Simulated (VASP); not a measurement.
OSZICAR of a VASP run on Rh:

File OSZICAR:
```
       N       E                     dE             d eps       ncg     rms          rms(c)
DAV:   1    -0.284024167016E+03   -0.28402E+03   -0.40274E-05  4628   0.327E-02    0.305E-02
DAV:   2    -0.284024564692E+03   -0.39768E-03   -0.94357E-04  4716   0.186E-01    0.214E-01
DAV:   3    -0.284024167634E+03    0.39706E-03   -0.69562E-04  4736   0.169E-01    0.188E-02
DAV:   4    -0.284024170141E+03   -0.25070E-05   -0.23871E-05  4136   0.290E-02    0.357E-03
DAV:   5    -0.284024157844E+03    0.12297E-04   -0.36795E-06  3384   0.126E-02    0.318E-03
DAV:   6    -0.284024160371E+03   -0.25261E-05   -0.10453E-06  2916   0.736E-03    0.105E-03
DAV:   7    -0.284024162635E+03   -0.22648E-05   -0.33972E-07  2668   0.336E-03    0.848E-04
DAV:   8    -0.284024163023E+03   -0.38757E-06   -0.21431E-07  2600   0.265E-03
   1 F= -.28402416E+03 E0= -.28402622E+03  d E =0.616144E-02
```

**Question.** Which electronic solver shows in the log?

**Answer.** It is blocked Davidson (ALGO = Normal, or the opening steps of other solvers). The INCAR had ALGO = Normal.

**Question.** Can the final energy be trusted as converged?

**Answer.** Self-consistency was reached. It stopped with EDIFF = 1E-6, NELM = 100 (r2SCAN meta-GGA, plane waves, VASP's PBE PAW potentials (set 64)). This was a static run with the atoms held fixed. Forces of up to 0.68 eV/Å remain, so the energy is converged for this geometry but isn't that of a relaxed slab.

The cell is a thin slab with vacuum, built from Rh (fcc): (210) face.
